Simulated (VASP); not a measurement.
All values below come from PBE GGA, VASP's PBE PAW potentials (set 64) (plane waves; VASP 6.6.1).

VASP input:

File KPOINTS:
```
kpoints
0
Monkhorst Pack
  3 3 2
```

### POSCAR
```
CdSe
1
    2.1500000000    -3.7239090000     0.0000000000
    2.1500000000     3.7239090000     0.0000000000
    0.0000000000     0.0000000000     7.0100000000
Cd Se
2 2
Direct
  0.6666670000   0.3333330000   0.5000000000
  0.3333330000   0.6666670000   0.0000000000
  0.6666670000   0.3333330000   0.8760000000
  0.3333330000   0.6666670000   0.3760000000
```

**INCAR**
```
SYSTEM = CdSe
PREC = Accurate
ENCUT = 400
EDIFF = 1E-6
NELM = 100
ALGO = Normal
LREAL = .FALSE.
LASPH = .TRUE.
ISMEAR = 0
SIGMA = 0.05
GGA = PE
LMAXMIX = 4
LWAVE = .FALSE.
LCHARG = .FALSE.
ISIF = 2
```

POTCAR, in this order: Cd Se (PBE.64 set). Program: vasp_std.

The resulting files:

OSZICAR:
```
       N       E                     dE             d eps       ncg     rms          rms(c)
DAV:   1     0.212388080069E+03    0.21239E+03   -0.15299E+04   132   0.121E+03
DAV:   2    -0.350574457766E+00   -0.21274E+03   -0.20895E+03   156   0.322E+02
DAV:   3    -0.114418508879E+02   -0.11091E+02   -0.11068E+02   150   0.744E+01
DAV:   4    -0.115286402494E+02   -0.86789E-01   -0.86777E-01   150   0.638E+00
DAV:   5    -0.115293702108E+02   -0.72996E-03   -0.72995E-03   150   0.538E-01    0.944E+00
DAV:   6    -0.107658963043E+02    0.76347E+00   -0.17029E+00   158   0.131E+01    0.731E+00
DAV:   7    -0.107296176434E+02    0.36279E-01   -0.72705E-01   138   0.467E+00    0.262E+00
DAV:   8    -0.107262123481E+02    0.34053E-02   -0.87995E-02   156   0.326E+00    0.430E-01
DAV:   9    -0.107262791367E+02   -0.66789E-04   -0.12229E-02   156   0.143E+00    0.158E-01
DAV:  10    -0.107263852249E+02   -0.10609E-03   -0.13089E-03   156   0.444E-01    0.756E-02
DAV:  11    -0.107265079189E+02   -0.12269E-03   -0.25672E-04   132   0.108E-01    0.204E-02
DAV:  12    -0.107265086470E+02   -0.72811E-06   -0.68783E-05   176   0.932E-02    0.108E-02
DAV:  13    -0.107265114550E+02   -0.28080E-05   -0.13809E-05   150   0.380E-02    0.377E-03
DAV:  14    -0.107265116458E+02   -0.19085E-06   -0.71553E-07   102   0.512E-03
   1 F= -.10726512E+02 E0= -.10726512E+02  d E =-.189615E-13
```

File OUTCAR:
```
------------------------ aborting loop because EDIFF is reached ----------------------------------------
  FORCE on cell =-STRESS in cart. coord.  units (eV):
  Direction    XX          YY          ZZ          XY          YZ          ZX
  --------------------------------------------------------------------------------------
  Total        2.6747586      2.6747583      1.8865306      0.0000000      0.0000000      0.0000000
  in kB       38.1776899     38.1776851     26.9270583      0.0000000      0.0000000      0.0000000
  external PRESSURE =      34.4274778 kB  Pullay stress =       0.0000000 kB
  volume of cell :      112.25
      direct lattice vectors                 reciprocal lattice vectors
     2.150000000 -3.723909000  0.000000000     0.232558140 -0.134267513  0.000000000
     2.150000000  3.723909000  0.000000000     0.232558140  0.134267513  0.000000000
     0.000000000  0.000000000  7.010000000     0.000000000  0.000000000  0.142653352
  FREE ENERGIE OF THE ION-ELECTRON SYSTEM (eV)
  ---------------------------------------------------
  free  energy   TOTEN  =       -10.7265116458 eV

  energy  without entropy=      -10.7265116458  energy(sigma->0) =      -10.72651165
```
(Selected blocks of OUTCAR.)

### OUTCAR
```
 val. band max:        0.8869856640   @ k =   0.0000   0.0000   0.2500

 cond. band min:       2.7163148849   @ k =   0.0000   0.0000   0.2500


 Fermi energy:         1.1444814549

 k-point     1 :       0.0000    0.0000    0.2500
  band No.  band energies     occupation
      1     -11.5434      2.00000
      2     -11.2726      2.00000
      3      -6.9486      2.00000
      4      -6.9486      2.00000
      5      -6.9264      2.00000
      6      -6.9002      2.00000
      7      -6.9002      2.00000
      8      -6.6177      2.00000
      9      -6.6177      2.00000
     10      -6.5739      2.00000
     11      -6.5739      2.00000
     12      -6.4872      2.00000
     13      -2.8818      2.00000
     14      -0.2433      2.00000
     15       0.3412      2.00000
     16       0.3412      2.00000
     17       0.8870      2.00000
     18       0.8870      2.00000
     19       2.7163      0.00000
     20       3.2736      0.00000
     21       6.7068      0.00000
     22       6.9230      0.00000

 k-point     2 :       0.3333   -0.0000    0.2500
  band No.  band energies     occupation
      1     -11.2998      2.00000
      2     -11.1464      2.00000
      3      -6.8911      2.00000
      4      -6.8664      2.00000
      5      -6.8070      2.00000
      6      -6.7832      2.00000
      7      -6.6980      2.00000
      8      -6.6609      2.00000
      9      -6.5973      2.00000
     10      -6.5583      2.00000
     11      -6.5418      2.00000
     12      -6.2529      2.00000
     13      -2.9795      2.00000
     14      -2.2470      2.00000
     15      -1.3252      2.00000
     16      -0.4913      2.00000
     17       0.1451      2.00000
     18       0.2509      2.00000
     19       3.7934      0.00000
     20       4.5432      0.00000
     21       6.1501      0.00000
     22       6.3131      0.00000

 k-point     3 :       0.3333    0.3333    0.2500
  band No.  band energies     occupation
      1     -11.1313      2.00000
...
```

The compound is CdSe in the wurtzite structure. The cell was not relaxed at this level. The k-mesh is coarse (spacing up to 0.56 per Å, 2π included), so the numbers may not be converged in it. It also leaves out Γ, where wurtzite CdSe has both band edges: the band maximum and minimum printed here are only those of the mesh points, and the gap between them is far wider than the true PBE gap. The run is one of a series of settings (KPOINTS 3×3×2 Monkhorst-Pack mesh against the base run), some of them coarse on purpose.
